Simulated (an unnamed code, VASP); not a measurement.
# Sc2CO2 in VASP and in the unnamed code

```
Sc C O
1.0
     3.35082    0.00000    0.00000
    -1.67541    2.90190    0.00000
     0.00000    0.00000   34.00000
Sc C O
2 1 2
Direct
  0.33333 0.66667 0.53848
  0.66667 0.33333 0.46152
  0.00000 0.00000 0.50000
  0.00000 0.00000 0.56007
  0.00000 0.00000 0.43993
```

The cell was built by a generator and needn't be a form met in nature.

Alike in both runs: functional PBE; dispersion D3(BJ); k mesh 9 × 9 × 1; occupations gaussian, width 0.02 eV; no spin polarisation.

The unnamed code relaxed the structure, and its values are those at the end. VASP's run is a single point on that final structure, the one shown.

```csv
,VASP,unnamed code
version,VASP 6.6.1,unnamed code
potentials or method,"VASP PAW PBE potentials, release 64 (Sc_sv, C, O)","scalar-relativistic, plane waves, PAW"
plane-wave cutoff (eV),520,420
valence electrons in the cell,38,38
```

VASP gave:

| Property | Result |
| --- | --- |
| gap on the k mesh at the Fermi level (eV) | 2.13 |
| least direct gap on the mesh (eV) | 2.28 |
| rms of the force components (eV/Å) | 0.026 |

Q: Estimate the unnamed code's values.

A: gap on the k mesh at the Fermi level (eV): 2.13; least direct gap on the mesh (eV): 2.29; rms of the force components (eV/Å): 0.000.

PBE gaps usually lie below the measured ones, often by a third to a half.
